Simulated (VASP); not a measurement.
**KTaGa3: single point with revPBE**

Crystal: KTaGa3.

```xyz
5
Lattice="4.4847 0.0000 0.0000 0.0000 4.4847 0.0000 0.0000 0.0000 4.4847" Properties=species:S:1:pos:R:3 pbc="T T T"
K     0.0000    0.0000    0.0000
Ta    2.2423    2.2423    2.2423
Ga    2.2423    2.2423    0.0000
Ga    0.0000    2.2423    2.2423
Ga    2.2423    0.0000    2.2423
```

The cell was built by a generator and needn't be a form met in nature.

| Item | Value |
| --- | --- |
| Program | VASP 6.6.1 |
| Task | single point |
| Functional | revPBE |
| Potentials or basis | VASP PAW PBE potentials, release 64 (K_sv, Ta_pv, Ga_d) |
| Cutoff | 520 eV |
| k mesh | 4 × 4 × 4, shifted |
| Occupations | gaussian, width 0.018 eV |
| Spin | no spin polarisation |

The pressure is 47.6 GPa and the band gap on the k mesh is none (metal or under the smearing width).

Levels at points of the mesh, in eV from the Fermi level:
```tsv
k point	band 25	band 26	band 27	band 28	band 29	band 30	band 31	band 32	band 33	band 34
(0.12, 0.12, 0.12)	-4.69	-1.03	-0.16	-0.16	0.75	0.75	1.55	3.74	3.74	4.75
```

It took 14 s on 1 thread of Intel(R) Xeon(R) 6975P-C (Granite Rapids), with other jobs on the host, peak memory 0.2 GiB.

Caveat: the pressure on the cell as given is tens of GPa; the PAW data sets were made with another functional, which shifts forces and pressure a little. The run has no spin-orbit coupling, so splittings on Ta are missing.
